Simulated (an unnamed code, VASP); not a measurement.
# Ta (100): VASP beside the unnamed code, part 2 of 2

Wanted: the spread between two codes on one cell, functional and k mesh. Of the first pair: The structure shown is the start of the unnamed-code relaxation below; VASP solves that cell, so the two are compared at the walk's first step.

VASP 6.6.1 and the unnamed code.

So far: The starting structure; the unnamed code: relaxation, PBE.

## (3) VASP: single point, PBE, start cell, pair 1

Level of this step: PBE; plane waves and PAW (Ta_pv) (VASP).

The same cell, functional, mesh and smearing now go to VASP, with its own data sets.

Lines of VASP's logs that name or quote its potential files are left out.

INCAR reads:

```
SYSTEM = Ta
PREC = Accurate
ENCUT = 400
EDIFF = 1E-06
NELM = 120
ISMEAR = -1
SIGMA = 0.1
LREAL = .FALSE.
ALGO = Normal
GGA = PE
NBANDS = 54
LASPH = .TRUE.
LORBIT = 11
LWAVE = .FALSE.
LCHARG = .FALSE.
ISIF = 2
LDIPOL = .TRUE.
IDIPOL = 3
DIPOL = 0.5 0.5 0.5
LVHAR = .TRUE.
GGA_COMPAT = .FALSE.
NELMDL = -8
KPAR = 2
```

POSCAR reads:

```
Ta
1.0
    3.3100000000      0.0000000000      0.0000000000
    0.0000000000      3.3100000000      0.0000000000
    0.0000000000      0.0000000000     25.5850000000
Ta
8
Direct
    0.5000000000      0.5000000000      0.2735978112
    0.0000000000      0.0000000000      0.3382841509
    0.5000000000      0.5000000000      0.4029704905
    0.0000000000      0.0000000000      0.4676568302
    0.5000000000      0.5000000000      0.5323431698
    0.0000000000      0.0000000000      0.5970295095
    0.5000000000      0.5000000000      0.6617158491
    0.0000000000      0.0000000000      0.7264021888
```

KPOINTS reads:

```
Automatic mesh
0
Gamma
10 10 1
0 0 0
```

Potentials, in the order of the species: Ta_pv (PBE family, release 64).

Run with:

```
mpirun -np 2 vasp_std
```

Numbers of over 12 decimals in the logs are rounded to 6 here.

What it wrote:

```text
[banner, memory and clock lines left out]
running    2 mpi-ranks, on    1 nodes
 distrk:  each k-point on    1 cores,    2 groups
 distr:  one band on    1 cores,    1 groups

 POSCAR found type information on POSCAR Ta
 POSCAR found :  1 types and       8 ions
 LDA part: xc-table for (Slater+PW92), standard interpolation
 POSCAR, INCAR and KPOINTS ok, starting setup
 FFT: planning ... GRIDC
 FFT: planning ... GRID_SOFT
 FFT: planning ... GRID
 WAVECAR not read
 entering main loop
       N       E                     dE             d eps       ncg     rms          rms(c)
DAV:   1     0.740043278548E+03    0.74004E+03   -0.45000E+04  2780   0.126E+03
DAV:   2    -0.636937028269E+02   -0.80374E+03   -0.78624E+03  2616   0.391E+02
DAV:   3    -0.990091352220E+02   -0.35315E+02   -0.34096E+02  2930   0.712E+01
DAV:   4    -0.100445689574E+03   -0.14366E+01   -0.14151E+01  3080   0.128E+01
DAV:   5    -0.100492713870E+03   -0.47024E-01   -0.46838E-01  3090   0.206E+00
DAV:   6    -0.100494189024E+03   -0.14752E-02   -0.14729E-02  3064   0.362E-01
DAV:   7    -0.100494289168E+03   -0.10014E-03   -0.10006E-03  3098   0.692E-02
DAV:   8    -0.100494293125E+03   -0.39573E-05   -0.39542E-05  2560   0.129E-02    0.366E+01
DAV:   9    -0.141962554554E+03   -0.41468E+02   -0.31413E+02  3196   0.607E+01    0.297E+01
DAV:  10    -0.106532569615E+03    0.35430E+02   -0.59136E+02  3234   0.470E+01    0.227E+01
DAV:  11    -0.978884425843E+02    0.86441E+01   -0.11477E+02  2936   0.284E+01    0.118E+01
DAV:  12    -0.927818063027E+02    0.51066E+01   -0.19839E+01  3036   0.143E+01    0.649E+00
DAV:  13    -0.916694877872E+02    0.11123E+01   -0.30492E+00  3072   0.717E+00    0.422E+00
DAV:  14    -0.914023776757E+02    0.26711E+00   -0.40022E-01  2934   0.251E+00    0.348E+00
[...]
DAV:  24    -0.909512338859E+02   -0.61463E-05   -0.41443E-05  2388   0.276E-02    0.866E-03
DAV:  25    -0.909512807198E+02   -0.46834E-04   -0.14910E-05  2220   0.174E-02    0.614E-03
DAV:  26    -0.909513033832E+02   -0.22663E-04   -0.33511E-06  1968   0.898E-03    0.342E-03
DAV:  27    -0.909513450018E+02   -0.41619E-04   -0.35113E-06  1834   0.641E-03    0.266E-03
DAV:  28    -0.909513611885E+02   -0.16187E-04   -0.11090E-06  1620   0.484E-03    0.111E-03
DAV:  29    -0.909513693275E+02   -0.81390E-05   -0.11485E-06  1612   0.303E-03    0.137E-03
DAV:  30    -0.909513707945E+02   -0.14669E-05   -0.37947E-07  1550   0.271E-03    0.415E-04
DAV:  31    -0.909513710155E+02   -0.22097E-06   -0.58240E-08  1432   0.943E-04
   1 F= -.90951371E+02 E0= -.90808482E+02  d E =-.285777E+00
```

Parts of OUTCAR (step 3):

```text
ion  position               nearest neighbor table
   1  0.500  0.500  0.274-   2 2.87   2 2.87   2 2.87   2 2.87   3 3.31
   2  0.000  0.000  0.338-   3 2.87   3 2.87   3 2.87   3 2.87   1 2.87   1 2.87   1 2.87   1 2.87
                             4 3.31
   3  0.500  0.500  0.403-   2 2.87   2 2.87   2 2.87   2 2.87   4 2.87   4 2.87   4 2.87   4 2.87
                             5 3.31   1 3.31
   4  0.000  0.000  0.468-   5 2.87   5 2.87   5 2.87   5 2.87   3 2.87   3 2.87   3 2.87   3 2.87
                             2 3.31   6 3.31
   5  0.500  0.500  0.532-   4 2.87   4 2.87   4 2.87   4 2.87   6 2.87   6 2.87   6 2.87   6 2.87
                             3 3.31   7 3.31
   6  0.000  0.000  0.597-   7 2.87   7 2.87   7 2.87   7 2.87   5 2.87   5 2.87   5 2.87   5 2.87
                             4 3.31   8 3.31
   7  0.500  0.500  0.662-   6 2.87   6 2.87   6 2.87   6 2.87   8 2.87   8 2.87   8 2.87   8 2.87
                             5 3.31
   8  0.000  0.000  0.726-   7 2.87   7 2.87   7 2.87   7 2.87   6 3.31

  LATTYP: Found a simple tetragonal cell.
 ALAT       =     3.3100000000
 C/A-ratio  =     7.7296072508

 Subroutine GETGRP returns: Found 16 space group operations
 (whereof  8 operations were pure point group operations)

The static configuration has the point symmetry C_4v.
 The point group associated with its full space group is D_4h.

 Found     21 irreducible k-points:

   k-points           NKPTS =     21   k-points in BZ     NKDIM =     21   number of bands    NBANDS=     54

   dimension x,y,z NGX =    24 NGY =   24 NGZ =  168
   dimension x,y,z NGXF=    48 NGYF=   48 NGZF=  336

   ENCUT  =  400.0 eV  29.40 Ry    5.42 a.u.   5.40  5.40 41.72*2*pi/ulx,y,z

   NELECT =      88.0000    total number of electrons

 k-points in reciprocal lattice and weights: Automatic mesh
   0.00000000  0.00000000  0.00000000       0.010
   0.10000000  0.00000000  0.00000000       0.040
   0.20000000  0.00000000  0.00000000       0.040
   0.30000000  0.00000000  0.00000000       0.040
   0.40000000  0.00000000  0.00000000       0.040
   0.50000000  0.00000000  0.00000000       0.020
   0.10000000  0.10000000  0.00000000       0.040
   0.20000000  0.10000000  0.00000000       0.080
   0.30000000  0.10000000  0.00000000       0.080
[...]
0.50000000  0.40000000  0.00000000       0.040
   0.50000000  0.50000000  0.00000000       0.010

 dipolmoment           0.000000      0.000000      0.000000 electrons x Angstroem

 average (electrostatic) potential at core
       1 -42.0624       2 -41.0302       3 -40.8680       4 -40.8002       5 -40.8002
       6 -40.8680       7 -41.0302       8 -42.0624

 E-fermi :   1.1440

 k-point     1 :       0.0000    0.0000    0.0000
  band No.  band energies     occupation
    ...
     35      -1.5225      2.00000
     36      -0.5612      2.00000
     37       0.6408      1.98703
     38       1.0600      1.39687
     39       1.0833      1.29450
     40       1.6382      0.01417
     41       1.6382      0.01417
     42       1.6691      0.01043
     43       1.6691      0.01043
     44       1.8255      0.00219
    ...

 k-point     2 :       0.1000    0.0000    0.0000
  band No.  band energies     occupation
    ...
     35      -1.3840      2.00000
     36      -0.5289      2.00000
     37       0.4807      1.99737
     38       1.0008      1.61447
     39       1.0012      1.61308
     40       1.3046      0.33419
     41       1.3496      0.22684
     42       1.3633      0.20075
     43       1.5124      0.04900
     44       1.6404      0.01387
    ...

 k-point     3 :       0.2000    0.0000    0.0000
  band No.  band energies     occupation
    ...
     40       0.7351      1.96704
     41       0.9062      1.83023
     42       1.0622      1.38759
     43       1.0967      1.23216
     44       1.1937      0.75625
     45       1.5556      0.03208
     46       1.7446      0.00491
     47       1.8425      0.00185
     48       2.1753      0.00007
     49       2.1935      0.00006
    ...

  Total       -5.5096305     -5.5096305     -3.2711180      0.0000000      0.0000000      0.0000000
  in kB      -31.4913768    -31.4913768    -18.6967180      0.0000000      0.0000000      0.0000000
  external PRESSURE =     -27.2264906 kB  Pullay stress =       0.0000000 kB

  energy-cutoff  :      400.00
  volume of cell :      280.31
      direct lattice vectors                 reciprocal lattice vectors
     3.310000000  0.000000000  0.000000000     0.302114804  0.000000000  0.000000000
     0.000000000  3.310000000  0.000000000     0.000000000  0.302114804  0.000000000
     0.000000000  0.000000000 25.585000000     0.000000000  0.000000000  0.039085402

 POSITION                                       TOTAL-FORCE (eV/Angst)
 -----------------------------------------------------------------------------------
      1.65500      1.65500      7.00000         0.000000      0.000000      1.263302
      0.00000      0.00000      8.65500         0.000000      0.000000     -1.233849
      1.65500      1.65500     10.31000        -0.000000      0.000000     -0.347678
      0.00000      0.00000     11.96500        -0.000000      0.000000      0.289613
      1.65500      1.65500     13.62000         0.000000      0.000000     -0.289613
      0.00000      0.00000     15.27500         0.000000      0.000000      0.347678
      1.65500      1.65500     16.93000        -0.000000      0.000000      1.233849
      0.00000      0.00000     18.58500         0.000000     -0.000000     -1.263302
 -----------------------------------------------------------------------------------
    total drift:                                0.000000     -0.000000      0.000000

  FREE ENERGIE OF THE ION-ELECTRON SYSTEM (eV)
  ---------------------------------------------------
  free  energy   TOTEN  =       -90.9513710155 eV

  energy  without entropy=      -90.6655936848  energy(sigma->0) =      -90.80848235

 vacuum level on the upper side and lower side of the slab         5.137         5.137

 total charge
# of ion       s       p       d       tot
------------------------------------------
    1        0.372   6.065   2.254   8.692
    2        0.373   6.171   2.357   8.901
    3        0.367   6.172   2.379   8.918
    4        0.369   6.169   2.382   8.921
    5        0.369   6.169   2.382   8.921
    6        0.367   6.172   2.379   8.918
    7        0.373   6.171   2.357   8.901
    8        0.372   6.065   2.254   8.692
--------------------------------------------------
tot          2.963  49.155  18.746  70.864

[... 3 further parts left out ...]
```

## (4) Comparison

Known differences besides the potentials themselves: the data sets hold 104 valence electrons in the unnamed code (on its default PAW (the set named soft_2) files) and 88 in VASP; the cutoff is 420 eV in the unnamed code and 400 eV in VASP. Total energies have different zeros and are not compared.

Forces (eV/Å; atoms numbered as in POSCAR):

| atom | unnamed code x, y, z | VASP x, y, z |
| --- | --- | --- |
| Ta1 | 0.000, 0.000, 1.263 | 0.000, 0.000, 1.263 |
| Ta2 | 0.000, 0.000, -1.223 | 0.000, 0.000, -1.234 |
| Ta3 | 0.000, 0.000, -0.346 | 0.000, 0.000, -0.348 |
| Ta4 | 0.000, 0.000, 0.289 | 0.000, 0.000, 0.290 |
| Ta5 | 0.000, 0.000, -0.289 | 0.000, 0.000, -0.290 |
| Ta6 | 0.000, 0.000, 0.346 | 0.000, 0.000, 0.348 |
| Ta7 | 0.000, 0.000, 1.223 | 0.000, 0.000, 1.234 |
| Ta8 | 0.000, 0.000, -1.263 | 0.000, 0.000, -1.263 |

The forces differ by 3.1 meV/Å r.m.s., which is 0.6 % of the r.m.s. force of 0.526 eV/Å (both taken over all components). Where the cell holds vacuum, a pressure given here is an average over it and none of the material.

## (5) the unnamed code: relaxation, PBE

This run makes the geometry at which the two programs are then compared.

The structure compared here is the end of the unnamed-code relaxation.

This is the run of step 2 again, met here at its other cell.

## (6) VASP: single point, PBE, relaxed atoms in a fixed cell, pair 2

The same cell, functional, mesh and smearing now go to VASP, with its own data sets.

INCAR is that of step 3.

POSCAR reads:

```
Ta
1.0
    3.3100000000      0.0000000000      0.0000000000
    0.0000000000      3.3100000000      0.0000000000
    0.0000000000      0.0000000000     25.5850000000
Ta
8
Direct
    0.5000000000      0.5000000000      0.2735978112
    0.0000000000      0.0000000000      0.3382841509
    0.5000000000      0.5000000000      0.4029704905
    0.0000000000      0.0000000000      0.4676568302
    0.5000000000      0.5000000000      0.5317631612
    0.0000000000      0.0000000000      0.5983949505
    0.5000000000      0.5000000000      0.6634825832
    0.0000000000      0.0000000000      0.7204745137
```

KPOINTS is that of step 3.

Run with:

```
mpirun -np 2 vasp_std
```

What it wrote:

```text
[... set-up lines as in an earlier step ...]
 entering main loop
       N       E                     dE             d eps       ncg     rms          rms(c)
DAV:   1     0.743919417804E+03    0.74392E+03   -0.45049E+04  2788   0.126E+03
DAV:   2    -0.633178307592E+02   -0.80724E+03   -0.78997E+03  2614   0.391E+02
DAV:   3    -0.983981664703E+02   -0.35080E+02   -0.33815E+02  2898   0.712E+01
DAV:   4    -0.999425437224E+02   -0.15444E+01   -0.15256E+01  3096   0.132E+01
[...]
DAV:  35    -0.910942116071E+02   -0.15532E-05   -0.19752E-07  1546   0.137E-03    0.718E-04
DAV:  36    -0.910942127550E+02   -0.11479E-05   -0.16184E-07  1480   0.185E-03    0.462E-04
DAV:  37    -0.910942130942E+02   -0.33921E-06   -0.64644E-08  1454   0.872E-04
   1 F= -.91094213E+02 E0= -.90958652E+02  d E =-.271122E+00
```

OUTCAR, selected parts (step 6):

```text
  Total       -3.2820120     -3.2820120     -1.5324312      0.0000000      0.0000000      0.0000000
  in kB      -18.7589850    -18.7589850     -8.7589121      0.0000000      0.0000000      0.0000000
  external PRESSURE =     -15.4256274 kB  Pullay stress =       0.0000000 kB

 POSITION                                       TOTAL-FORCE (eV/Angst)
 -----------------------------------------------------------------------------------
      1.65500      1.65500      7.00000        -0.000000     -0.000000      1.291237
      0.00000      0.00000      8.65500        -0.000000      0.000000     -1.288664
      1.65500      1.65500     10.31000        -0.000000      0.000000     -0.367931
      0.00000      0.00000     11.96500         0.000000      0.000000      0.346004
      1.65500      1.65500     13.60516        -0.000000     -0.000000      0.004599
      0.00000      0.00000     15.30993        -0.000000      0.000000     -0.002055
      1.65500      1.65500     16.97520        -0.000000      0.000000      0.007888
      0.00000      0.00000     18.43334         0.000000      0.000000      0.008922
 -----------------------------------------------------------------------------------
    total drift:                                0.000000     -0.000000      0.000007

  FREE ENERGIE OF THE ION-ELECTRON SYSTEM (eV)
  ---------------------------------------------------
  free  energy   TOTEN  =       -91.0942130942 eV

  energy  without entropy=      -90.8230909295  energy(sigma->0) =      -90.95865201

[... 2 parts as in an earlier step ...]

[... 1 further part left out ...]
[key lines of the parts left out:]
E-fermi :   1.1650
```

## (7) Comparison

What differs besides the data sets and the points named for the pairs above, as far as they apply: the data sets hold 104 valence electrons in the unnamed code (on its default PAW (the set named soft_2) files) and 88 in VASP. Total energies have different zeros and are not compared.

Compared:

| quantity | unnamed code | VASP | difference |
| --- | --- | --- | --- |
| work function, lower of the two faces (eV) | 3.80 | 3.81 | 0.00 |
| work function, higher of the two faces (eV) | 3.99 | 3.99 | 0.00 |

Forces (eV/Å; atoms numbered as in POSCAR):

| atom | unnamed code x, y, z | VASP x, y, z |
| --- | --- | --- |
| Ta1 | 0.000, 0.000, 1.292 | 0.000, 0.000, 1.291 |
| Ta2 | 0.000, 0.000, -1.278 | 0.000, 0.000, -1.289 |
| Ta3 | 0.000, 0.000, -0.367 | 0.000, 0.000, -0.368 |
| Ta4 | 0.000, 0.000, 0.345 | 0.000, 0.000, 0.346 |
| Ta5 | 0.000, 0.000, 0.004 | 0.000, 0.000, 0.005 |
| Ta6 | 0.000, 0.000, -0.001 | 0.000, 0.000, -0.002 |
| Ta7 | 0.000, 0.000, 0.004 | 0.000, 0.000, 0.008 |
| Ta8 | 0.000, 0.000, 0.001 | 0.000, 0.000, 0.009 |

The forces differ by 2.8 meV/Å r.m.s., which is 0.7 % of the r.m.s. force of 0.386 eV/Å (both taken over all components). Where the cell holds vacuum, a pressure given here is an average over it and none of the material.

## (8) What came out

| Property | Result |
| --- | --- |
| r.m.s. force difference (single point, PBE, start cell, pair 1) | 0.59 % of the r.m.s. force |
| r.m.s. force difference (single point, PBE, relaxed atoms in a fixed cell, pair 2) | 0.73 % of the r.m.s. force |

In words: The r.m.s. force difference is 0.73 % of the r.m.s. force (single point, PBE, relaxed atoms in a fixed cell, pair 2), within the 3 % picked in this series as the mark of a large difference. The data sets hold unlike numbers of valence electrons (104 in the unnamed code and 88 in VASP), so part of the differences may come from the potentials. Such differences can come from data sets, numerical settings and the points named under the comparisons, not from the functional's error against experiment.

[Lines on the potential files, build, host, timing and source positions are cut from VASP's logs without a mark.]

[Logs are printed without paths, hosts, clocks, repeated set-up lines and the standing remarks that a program may print on its own settings, such as how far it seeks lower states.]

[Hosts, paths, dates, database ids (printed as entryN), source tags and the programs' standing remarks are cut or masked in the printed files.]

[VASP runs that did not converge can be left out without a line of their own.]
